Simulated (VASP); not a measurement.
# Band-edge properties of BaH2, part 8 of 11

Wanted: where the band edges of BaH2 lie, how heavy the carriers are and how strain moves the gap. The cell is generated by rule, not measured, and may not be a known phase.

VASP 6.6.1, plane waves and PAW; the level of theory is named at each step.

So far. Step 12 (Bands of the strained cell, strain hydrostatic 0.5 %): The run ends at a pressure of 3.73 GPa, with forces up to 0.0029 eV/Å. Step 14 (Bands of the strained cell, strain along x -0.5 %): The run ends at a pressure of 4.09 GPa, with forces up to 0.0021 eV/Å.

### Step 16. Bands of the strained cell, strain along x 0.5 %

Level of this step: PBEsol; plane waves and PAW (Ba_sv, H); invented cell (VASP).

Input file INCAR:

```
SYSTEM = BaH2
PREC = Accurate
ENCUT = 400
EDIFF = 1E-06
NELM = 100
ISMEAR = 0
SIGMA = 0.02
LREAL = .FALSE.
ALGO = Normal
GGA = PS
NBANDS = 19
LORBIT = 11
LWAVE = .FALSE.
LCHARG = .FALSE.
KPAR = 4
ISIF = 2
```

Input file POSCAR:

```
BaH2
1.0
    3.9085334380      0.0000000000      0.0000000000
   -1.9542667190      3.3680490030      0.0000000000
    0.0000000000      0.0000000000      6.0754300000
Ba H
1 2
Direct
    0.0000000000      0.0000000000      0.0000000000
    0.3342208388      0.6684416787      0.1924920101
    0.6657791612      0.3315583213      0.8075079899
```

Input file KPOINTS:

```
Automatic mesh
0
Gamma
8 8 6
0 0 0
```

Input file KPOINTS_OPT:

```
Line mode
16
Line-mode
Reciprocal
  0.00000000   0.00000000   0.00000000 GAMMA
  0.66833750  -0.33416875   0.00000000 X

  0.66833750  -0.33416875   0.00000000 X
  0.50000000   0.00000000   0.00000000 S

  0.50000000   0.00000000   0.00000000 S
  0.50000000   0.00000000   0.50000000 R

  0.50000000   0.00000000   0.50000000 R
  0.66833750  -0.33416875   0.50000000 A

  0.66833750  -0.33416875   0.50000000 A
  0.00000000   0.00000000   0.50000000 Z

  0.00000000   0.00000000   0.50000000 Z
  0.00000000   0.00000000   0.00000000 GAMMA

  0.00000000   0.00000000   0.00000000 GAMMA
  0.00000000   0.50000000   0.00000000 Y

  0.00000000   0.50000000   0.00000000 Y
  0.33166250   0.33416875   0.00000000 X1

  0.33166250   0.33416875   0.00000000 X1
  0.33166250   0.33416875   0.50000000 A1

  0.33166250   0.33416875   0.50000000 A1
  0.00000000   0.50000000   0.50000000 T

  0.00000000   0.50000000   0.50000000 T
  0.00000000   0.50000000   0.00000000 Y

  0.00000000   0.00000000   0.50000000 Z
  0.00000000   0.50000000   0.50000000 T
```

Potentials, in the order of the species: Ba_sv and H (PBE family, release 64).

Launch:

```console
mpirun -np 4 vasp_std
```

The log of the run:

```text
[... set-up lines as in an earlier step ...]
 entering main loop
       N       E                     dE             d eps       ncg     rms          rms(c)
DAV:   1     0.465907537849E+02    0.46591E+02   -0.39763E+03  4332   0.416E+02
DAV:   2    -0.777472678995E+01   -0.54365E+02   -0.51225E+02  5828   0.104E+02
DAV:   3    -0.104009450305E+02   -0.26262E+01   -0.26108E+01  5641   0.212E+01
DAV:   4    -0.104539429309E+02   -0.52998E-01   -0.52967E-01  5664   0.270E+00
[...]
DAV:  11    -0.913097079410E+01   -0.45762E-03   -0.41721E-04  5189   0.689E-02    0.367E-02
DAV:  12    -0.913098361411E+01   -0.12820E-04   -0.15155E-04  4833   0.416E-02    0.310E-03
DAV:  13    -0.913098433073E+01   -0.71663E-06   -0.42484E-06  5182   0.792E-03
   1 F= -.91309843E+01 E0= -.91309843E+01  d E =-.474676E-54
 Start KPOINTS_OPT (optional k-point list driver)
k-point batch [1-114\192]
       N       E                     dE             ncg
DAV:   1    -0.100284588502E+05   -0.37910E+05     4332
DAV:   2    -0.160124235036E+05   -0.59840E+04     5952
DAV:   3    -0.163028608156E+05   -0.29044E+03     5565
DAV:   4    -0.163092602421E+05   -0.63994E+01     5558
DAV:   5    -0.163094080459E+05   -0.14780E+00     5181
DAV:   6    -0.163094121396E+05   -0.40937E-02     5459
DAV:   7    -0.163094122511E+05   -0.11145E-03     4474
DAV:   8    -0.163094122539E+05   -0.28747E-05     3516
DAV:   9    -0.163094122541E+05   -0.15479E-06     2828
k-point batch [115-192\192]
       N       E                     dE             ncg
DAV:   1    -0.303998947337E+04   -0.32725E+05     2964
DAV:   2    -0.698658878829E+04   -0.39466E+04     4080
DAV:   3    -0.717275808014E+04   -0.18617E+03     3785
DAV:   4    -0.717591038662E+04   -0.31523E+01     3737
DAV:   5    -0.717599927895E+04   -0.88892E-01     3549
DAV:   6    -0.717600183658E+04   -0.25576E-02     3823
DAV:   7    -0.717600190477E+04   -0.68189E-04     3205
DAV:   8    -0.717600190643E+04   -0.16660E-05     2553
DAV:   9    -0.717600190655E+04   -0.11894E-06     1960
```

Run time: 97 s. Hardware: 4 MPI ranks of AMD EPYC 7R43, shared host; peak memory 1.1 GiB.

Parts of OUTCAR (step 16):

```text
  Total        2.9775746      3.0045855     -0.2372466      0.0000000     -0.0013970      0.0000000
  in kB       59.6491112     60.1902142     -4.7527096      0.0000000     -0.0279854      0.0000000
  external PRESSURE =      38.3622053 kB  Pullay stress =       0.0000000 kB

 POSITION                                       TOTAL-FORCE (eV/Angst)
 -----------------------------------------------------------------------------------
      0.00000      0.00000      0.00000         0.000000      0.000000      0.000000
     -0.00000      2.25134      1.16947         0.000000     -0.001503     -0.002220
      1.95427      1.11670      4.90596         0.000000      0.001503      0.002220
 -----------------------------------------------------------------------------------
    total drift:                               -0.000000     -0.000000      0.000000

  FREE ENERGIE OF THE ION-ELECTRON SYSTEM (eV)
  ---------------------------------------------------
  free  energy   TOTEN  =        -9.1309843307 eV

  energy  without entropy=       -9.1309843307  energy(sigma->0) =       -9.13098433

[... 2 parts as in an earlier step ...]

[... 1 further part left out ...]
[key lines of the parts left out:]
E-fermi :  -0.7092
```

The electronic bands at the labelled points (eV, zero at the valence-band top; v1 is the highest filled band, c1 the lowest empty one):

| point | v2 | v1 | c1 | c2 | c3 | c4 |
| --- | --- | --- | --- | --- | --- | --- |
| Γ | -3.03 | -0.22 | 1.86 | 3.67 | 3.74 | 6.38 |
| 0.47 of the way | -1.75 | -1.30 | 2.84 | 2.86 | 4.76 | 5.46 |
| X | -1.23 | -1.20 | 3.15 | 3.19 | 4.14 | 6.55 |
| 0.53 of the way | -1.99 | -0.47 | 2.08 | 3.89 | 4.25 | 6.65 |
| S | -2.35 | -0.13 | 1.64 | 3.72 | 5.26 | 6.05 |
| 0.47 of the way | -2.38 | -0.08 | 1.55 | 4.04 | 5.19 | 6.03 |
| R | -2.41 | -0.01 | 1.43 | 4.93 | 5.11 | 5.29 |
| 0.47 of the way | -2.05 | -0.41 | 1.88 | 4.14 | 5.06 | 6.13 |
| A | -1.26 | -1.24 | 3.00 | 3.04 | 5.26 | 6.79 |
| 0.47 of the way | -1.61 | -1.29 | 2.40 | 4.07 | 4.49 | 5.44 |
| Z | -2.81 | -0.72 | 3.24 | 3.69 | 3.76 | 4.46 |
| 0.53 of the way | -2.94 | -0.46 | 2.33 | 3.68 | 3.75 | 5.82 |
| Γ | -3.03 | -0.22 | 1.86 | 3.67 | 3.74 | 6.38 |
| 0.47 of the way | -2.09 | -1.06 | 2.51 | 3.10 | 4.96 | 5.82 |
| Y | -2.36 | -0.12 | 1.65 | 3.74 | 5.21 | 6.03 |
| 0.47 of the way | -2.01 | -0.46 | 2.07 | 3.90 | 4.25 | 6.68 |
| X1 | -1.23 | -1.20 | 3.15 | 3.19 | 4.14 | 6.55 |
| 0.53 of the way | -1.25 | -1.22 | 3.06 | 3.10 | 4.60 | 7.14 |
| A1 | -1.26 | -1.24 | 3.00 | 3.04 | 5.26 | 6.79 |
| 0.53 of the way | -2.07 | -0.40 | 1.87 | 4.15 | 5.07 | 6.11 |
| T | -2.42 | 0.00 | 1.43 | 4.95 | 5.07 | 5.31 |
| 0.47 of the way | -2.39 | -0.06 | 1.54 | 4.16 | 5.13 | 5.98 |
| Y | -2.36 | -0.12 | 1.65 | 3.74 | 5.21 | 6.03 |
| jump to Z | -2.81 | -0.72 | 3.24 | 3.69 | 3.76 | 4.46 |
| 0.47 of the way | -1.92 | -1.22 | 2.48 | 3.99 | 4.97 | 5.01 |
| T | -2.42 | 0.00 | 1.43 | 4.95 | 5.07 | 5.31 |

Of the projections kept (Ba, H), the largest for each band there; the rest of the weight can lie on other orbitals:

| point | v2 | v1 | c1 | c2 | c3 | c4 |
| --- | --- | --- | --- | --- | --- | --- |
| Γ | H 0.62 | H 0.80 | Ba 0.98 | Ba 0.99 | Ba 0.99 | Ba 1.00 |
| X | H 0.61 | H 0.61 | Ba 0.99 | Ba 0.99 | Ba 0.99 | Ba 0.94 |
| S | H 0.58 | H 0.72 | Ba 0.97 | Ba 0.99 | Ba 0.99 | H 0.54 |
| R | H 0.58 | H 0.73 | Ba 0.98 | Ba 0.99 | Ba 0.98 | Ba 0.95 |
| A | H 0.61 | H 0.61 | Ba 0.99 | Ba 0.98 | Ba 1.00 | Ba 0.95 |
| Z | H 0.61 | H 0.76 | Ba 0.96 | Ba 0.99 | Ba 0.99 | H 0.97 |

The electronic bands as a text plot (rows in eV, shown from -3.0 to 7.4 only; labels by their first letter):

```
    7.2 |+  + + +++         +  +      +   ++ ++ +++           ++
    6.8 |  +   ++ +       ++ +       +    +  + +++ ++        + +
    6.3 |++  +++++ +     +  +   ++++++++  ++  ++           ++
    5.9 | +         +++ +    ++ +   +   ++  +        +  +++ +++
    5.5 |  ++          +      +++        +++       +  ++    + + +
    5.0 |          ++++++++++  + + +        +     + ++++++++ ++++
    4.6 |  ++     +   + +    ++   +     +    +   +    ++      ++
    4.2 | +  +++++   +   +    + +      +      +++    +  +   ++
    3.7 |+       ++++        + ++++++++    +++      +    +++
    3.3 | ++ ++++         +++    ++    ++++    +++         ++
    2.9 |   +++++          +    +  +           +  ++        +
    2.4 |  +     +        + ++++    +   ++    +     +        +
    2.0 |++       +      +           +++  ++ +       +        ++
    1.5 |          ++++++                   +         +++++     +
    1.1 |
    0.7 |
    0.2 |
   -0.2 |*        *******           ***    ***       ******     *
   -0.6 | *      *       *       ***   *  *   *     *      *   *
   -1.1 |  *  ***         ****  *       **     *****        ***
   -1.5 |   ******        ******               *    *
   -1.9 |   *     *      *     *         *    *      *       **
   -2.4 |  *       ******       *       * ****        ***** *  **
   -2.8 |**                      *******                   *
         Γ      X  S   R   A      Z   Γ     Y  X   A   T Y|Z    T
```

On this path the gap is nearly direct (within 0.01 eV), 1.43 eV, with the valence top at T and the conduction bottom at R.

### Step 17. Strained cell, atoms relaxed

Edit INCAR of step 16 so:

```diff
@@ -10,3 +10,3 @@
 GGA = PS
-NBANDS = 19
+NBANDS = 12
 LORBIT = 11
@@ -15,2 +15,5 @@
 KPAR = 4
+IBRION = 2
+NSW = 30
 ISIF = 2
+EDIFFG = -0.003
```

Input file POSCAR:

```
BaH2
1.0
    3.8890879980      0.0000000000      0.0000000000
   -1.9445439990      3.3512087580      0.0000000000
    0.0000000000      0.0000000000      6.0754300000
Ba H
1 2
Direct
    0.0000000000      0.0000000000      0.0000000000
    0.3333333330      0.6666666670      0.1933749905
    0.6666666670      0.3333333330      0.8066250095
```

KPOINTS is that of step 16.

Launch:

```console
mpirun -np 4 vasp_std
```

The log of the run:

```text
[... set-up lines as in an earlier step ...]
 entering main loop
       N       E                     dE             d eps       ncg     rms          rms(c)
DAV:   1     0.548322763931E+02    0.54832E+02   -0.42469E+03  2736   0.660E+02
DAV:   2    -0.675531924892E+01   -0.61588E+02   -0.58599E+02  3504   0.136E+02
DAV:   3    -0.103155829020E+02   -0.35603E+01   -0.35445E+01  3620   0.368E+01
DAV:   4    -0.104263651656E+02   -0.11078E+00   -0.11073E+00  3812   0.577E+00
[...]
DAV:  12    -0.909910590991E+01   -0.28673E-04   -0.16200E-04  3392   0.550E-02    0.345E-03
DAV:  13    -0.909911136681E+01   -0.54569E-05   -0.13373E-05  3124   0.169E-02    0.577E-03
DAV:  14    -0.909911189379E+01   -0.52698E-06   -0.11463E-06  3604   0.629E-03
   1 F= -.90991119E+01 E0= -.90991119E+01  d E =-.909911E+01
[... from here on, the cycles between the ionic steps are left out ...]
   2 F= -.90991578E+01 E0= -.90991578E+01  d E =-.459385E-04
   3 F= -.90992544E+01 E0= -.90992544E+01  d E =-.142457E-03
   4 F= -.90992639E+01 E0= -.90992639E+01  d E =-.152005E-03
   5 F= -.90992901E+01 E0= -.90992901E+01  d E =-.178171E-03
   6 F= -.90992922E+01 E0= -.90992922E+01  d E =-.209640E-05
[...]
trial-energy change:   -0.000002  1 .order   -0.000002   -0.000002   -0.000002
 step:   9.0065(harm= 13.9573)  dis= 0.00127  next Energy=    -9.099297 (dE=-0.741E-05)
 reached required accuracy - stopping structural energy minimisation
```

Elapsed: 69 s, on 4 MPI ranks; peak memory 0.81 GiB; 4.5 min of CPU time.

OUTCAR, selected parts (step 17):

```text
  Total        3.1355633      3.1572046     -0.2389486      0.0000000     -0.0018036      0.0000000
  in kB       63.4453614     63.8832539     -4.8349135      0.0000000     -0.0364949      0.0000000
  external PRESSURE =      40.8312339 kB  Pullay stress =       0.0000000 kB

 POSITION                                       TOTAL-FORCE (eV/Angst)
 -----------------------------------------------------------------------------------
      3.88909      0.00000      6.07543         0.000000      0.000000      0.000000
     -0.00000      2.24020      1.18003         0.000000     -0.001642      0.002229
      1.94454      1.11101      4.89540         0.000000      0.001642     -0.002229
 -----------------------------------------------------------------------------------
    total drift:                                0.000000      0.000000      0.000000

  FREE ENERGIE OF THE ION-ELECTRON SYSTEM (eV)
  ---------------------------------------------------
  free  energy   TOTEN  =        -9.0992921616 eV

  energy  without entropy=       -9.0992921616  energy(sigma->0) =       -9.09929216

[... 2 parts as in an earlier step ...]

[... 2 further parts left out ...]
[key lines of the parts left out:]
E-fermi :  -0.7035
```

### Step 18. Bands of the strained cell

Edit INCAR of step 17 so:

```diff
@@ -10,3 +10,3 @@
 GGA = PS
-NBANDS = 12
+NBANDS = 19
 LORBIT = 11
@@ -15,5 +15,2 @@
 KPAR = 4
-IBRION = 2
-NSW = 30
 ISIF = 2
-EDIFFG = -0.003
```

Input file POSCAR:

```
BaH2
1.0
    3.8890879980      0.0000000000      0.0000000000
   -1.9445439990      3.3512087580      0.0000000000
    0.0000000000      0.0000000000      6.0754300000
Ba H
1 2
Direct
    0.0000000000      0.0000000000      0.0000000000
    0.3342376939      0.6684753887      0.1942305441
    0.6657623061      0.3315246113      0.8057694559
```

KPOINTS is that of step 17.

Input file KPOINTS_OPT:

```
Line mode
16
Line-mode
Reciprocal
  0.00000000   0.00000000   0.00000000 GAMMA
  0.66834592  -0.33417296   0.00000000 X

  0.66834592  -0.33417296   0.00000000 X
  0.50000000   0.00000000   0.00000000 S

  0.50000000   0.00000000   0.00000000 S
  0.50000000   0.00000000   0.50000000 R

  0.50000000   0.00000000   0.50000000 R
  0.66834592  -0.33417296   0.50000000 A

  0.66834592  -0.33417296   0.50000000 A
  0.00000000   0.00000000   0.50000000 Z

  0.00000000   0.00000000   0.50000000 Z
  0.00000000   0.00000000   0.00000000 GAMMA

  0.00000000   0.00000000   0.00000000 GAMMA
  0.00000000   0.50000000   0.00000000 Y

  0.00000000   0.50000000   0.00000000 Y
  0.33165408   0.33417296   0.00000000 X1

  0.33165408   0.33417296   0.00000000 X1
  0.33165408   0.33417296   0.50000000 A1

  0.33165408   0.33417296   0.50000000 A1
  0.00000000   0.50000000   0.50000000 T

  0.00000000   0.50000000   0.50000000 T
  0.00000000   0.50000000   0.00000000 Y

  0.00000000   0.00000000   0.50000000 Z
  0.00000000   0.50000000   0.50000000 T
```

Launch:

```console
mpirun -np 4 vasp_std
```

The log of the run:

```text
[... set-up lines as in an earlier step ...]
 entering main loop
       N       E                     dE             d eps       ncg     rms          rms(c)
DAV:   1     0.465335389975E+02    0.46534E+02   -0.39108E+03  4332   0.415E+02
DAV:   2    -0.770775820185E+01   -0.54241E+02   -0.50904E+02  5848   0.104E+02
DAV:   3    -0.103601778938E+02   -0.26524E+01   -0.26366E+01  5645   0.214E+01
DAV:   4    -0.104186898528E+02   -0.58512E-01   -0.58476E-01  5729   0.280E+00
[...]
DAV:  11    -0.909928053102E+01   -0.44009E-03   -0.40366E-04  5179   0.680E-02    0.369E-02
DAV:  12    -0.909929033742E+01   -0.98064E-05   -0.14701E-04  4871   0.412E-02    0.306E-03
DAV:  13    -0.909929108764E+01   -0.75022E-06   -0.41964E-06  5173   0.797E-03
   1 F= -.90992911E+01 E0= -.90992911E+01  d E =-.657170E-20
 Start KPOINTS_OPT (optional k-point list driver)
k-point batch [1-114\192]
       N       E                     dE             ncg
DAV:   1    -0.994017526076E+04   -0.37334E+05     4332
DAV:   2    -0.159896641407E+05   -0.60495E+04     5894
DAV:   3    -0.162777326902E+05   -0.28807E+03     5505
DAV:   4    -0.162835732507E+05   -0.58406E+01     5622
DAV:   5    -0.162837084681E+05   -0.13522E+00     5189
DAV:   6    -0.162837121424E+05   -0.36743E-02     5497
DAV:   7    -0.162837122372E+05   -0.94815E-04     4543
DAV:   8    -0.162837122395E+05   -0.22613E-05     3385
DAV:   9    -0.162837122396E+05   -0.16401E-06     2868
k-point batch [115-192\192]
       N       E                     dE             ncg
DAV:   1    -0.254831345635E+04   -0.32676E+05     2964
DAV:   2    -0.649637994130E+04   -0.39481E+04     3998
DAV:   3    -0.667827091823E+04   -0.18189E+03     3729
DAV:   4    -0.668190358069E+04   -0.36327E+01     3823
DAV:   5    -0.668198789944E+04   -0.84319E-01     3578
DAV:   6    -0.668199016921E+04   -0.22698E-02     3763
DAV:   7    -0.668199023336E+04   -0.64157E-04     3242
DAV:   8    -0.668199023499E+04   -0.16262E-05     2442
DAV:   9    -0.668199023510E+04   -0.11333E-06     1984
```

Elapsed: 70 s, on 4 MPI ranks; peak memory 1.1 GiB; 4.6 min of CPU time.

From OUTCAR (step 18):

```text
  Total        3.1354435      3.1585902     -0.2325043      0.0000000     -0.0014381      0.0000000
  in kB       63.4429389     63.9112911     -4.7045202      0.0000000     -0.0290984      0.0000000
  external PRESSURE =      40.8832366 kB  Pullay stress =       0.0000000 kB

 POSITION                                       TOTAL-FORCE (eV/Angst)
 -----------------------------------------------------------------------------------
      0.00000      0.00000      0.00000         0.000000      0.000000      0.000000
     -0.00000      2.24020      1.18003        -0.000000     -0.001513      0.001530
      1.94454      1.11101      4.89540         0.000000      0.001513     -0.001530
 -----------------------------------------------------------------------------------
    total drift:                                0.000000      0.000000      0.000000

  FREE ENERGIE OF THE ION-ELECTRON SYSTEM (eV)
  ---------------------------------------------------
  free  energy   TOTEN  =        -9.0992910876 eV

  energy  without entropy=       -9.0992910876  energy(sigma->0) =       -9.09929109

[... 2 parts as in an earlier step ...]

[... 1 further part left out ...]
[key lines of the parts left out:]
E-fermi :  -0.7628
```

Electronic bands along the path, in eV, zero at the valence-band top; v1 is the highest filled band, c1 the lowest empty one:

```csv
point,v2,v1,c1,c2,c3,c4
Γ,-3.05,-0.24,1.82,3.65,3.72,6.40
0.53 of the way,-1.51,-1.47,2.71,3.06,4.41,5.87
X,-1.25,-1.23,3.13,3.17,4.15,6.54
0.47 of the way,-1.93,-0.57,2.16,3.94,4.08,6.57
S,-2.39,-0.14,1.59,3.71,5.26,6.05
0.47 of the way,-2.42,-0.08,1.50,4.04,5.19,6.04
R,-2.45,-0.01,1.38,4.92,5.12,5.31
0.47 of the way,-2.09,-0.41,1.84,4.15,5.05,6.14
A,-1.29,-1.27,2.99,3.03,5.26,6.83
0.47 of the way,-1.64,-1.29,2.37,4.04,4.48,5.44
Z,-2.83,-0.75,3.18,3.67,3.74,4.49
0.53 of the way,-2.96,-0.48,2.30,3.66,3.73,5.83
Γ,-3.05,-0.24,1.82,3.65,3.72,6.40
0.47 of the way,-2.10,-1.08,2.48,3.08,4.96,5.83
Y,-2.41,-0.13,1.59,3.73,5.22,6.04
0.47 of the way,-2.05,-0.46,2.02,3.90,4.24,6.69
X1,-1.25,-1.23,3.13,3.17,4.15,6.54
0.47 of the way,-1.27,-1.24,3.06,3.10,4.51,7.00
A1,-1.29,-1.27,2.99,3.03,5.26,6.83
0.47 of the way,-2.01,-0.51,1.96,4.01,5.10,6.25
T,-2.46,0.00,1.38,4.94,5.07,5.33
0.53 of the way,-2.43,-0.07,1.50,4.06,5.15,6.03
Y,-2.41,-0.13,1.59,3.73,5.22,6.04
jump to Z,-2.83,-0.75,3.18,3.67,3.74,4.49
0.53 of the way,-1.95,-1.13,2.30,4.17,4.90,5.28
T,-2.46,0.00,1.38,4.94,5.07,5.33
```

Of the projections kept (Ba, H), the largest for each band there; the rest of the weight can lie on other orbitals:

```csv
point,v2,v1,c1,c2,c3,c4
Γ,H 0.62,H 0.80,Ba 0.98,Ba 0.99,Ba 0.99,Ba 1.00
X,H 0.60,H 0.61,Ba 0.99,Ba 0.99,Ba 0.99,Ba 0.93
S,H 0.57,H 0.72,Ba 0.97,Ba 0.99,Ba 0.99,H 0.53
R,H 0.58,H 0.73,Ba 0.98,Ba 0.99,Ba 0.98,Ba 0.95
A,H 0.60,H 0.61,Ba 0.98,Ba 0.98,Ba 1.00,Ba 0.95
Z,H 0.60,H 0.75,Ba 0.96,Ba 0.99,Ba 0.99,H 0.98
```

The electronic bands as a text plot (rows in eV, shown from -3.0 to 7.4 only; labels by their first letter):

```
    7.2 |+  +    +          +         +   +  ++   +           +
    6.7 |  +   ++ +       ++ +  +    +    +  +++++ ++        + +
    6.3 |++  +++++ +     +  +    ++++++++ +++  +     +     ++
    5.9 |           +++ +    ++ +   +   ++              +++ +++
    5.4 |  ++       ++ +  ++  +++        +++       +  ++  + + +++
    5.0 |          +  ++++  +  + + +        +     + ++++++ + ++++
    4.6 |  ++     +   + +    ++ + +     +    +   +    +       ++
    4.1 | +  +++++   +   +    +        +      +++    +  +   ++
    3.7 |+    +  ++++        + ++++++++   ++++      +    +++
    3.2 | ++ + ++         +++    ++    +++     ++++        ++
    2.8 |   ++++           +    +  +           +  ++        +
    2.4 |  +     +        + ++++    +   ++    +     +        +
    1.9 |++       +      +           +++  +  +       +        ++
    1.5 |          ++++++                  ++         +++++     +
    1.1 |
    0.6 |
    0.2 |              *                               *
   -0.2 |*        ***** *           ***    ***       ** ***     *
   -0.7 | *      *       *       ***   *  *   *     *      *   *
   -1.1 |  * ****         ***** *       **     *****        ***
   -1.5 |   ******        *** **               *    *
   -2.0 |   *     *      *   * *         *    *      *       **
   -2.4 |  *       ******       *       * ****        ***** *  **
   -2.8 |**                      *******                   *
         Γ      X  S   R   A      Z   Γ     Y  X   A   T Y|Z    T
```

The path shows a nearly direct (within 0.01 eV) gap of 1.38 eV (valence top at T, conduction bottom at R).

[end of part 8 of 11]

[Lines on the potential files, build, host, timing and source positions are cut from VASP's logs without a mark.]

[Logs are printed without paths, hosts, clocks, repeated set-up lines and the standing remarks that a program may print on its own settings, such as how far it seeks lower states.]

[Hosts, paths, dates, database ids (printed as entryN), source tags and the programs' standing remarks are cut or masked in the printed files.]

[In band tables of VASP the shares of atoms and orbitals are scaled to a sum of 1 inside the atoms' spheres.]
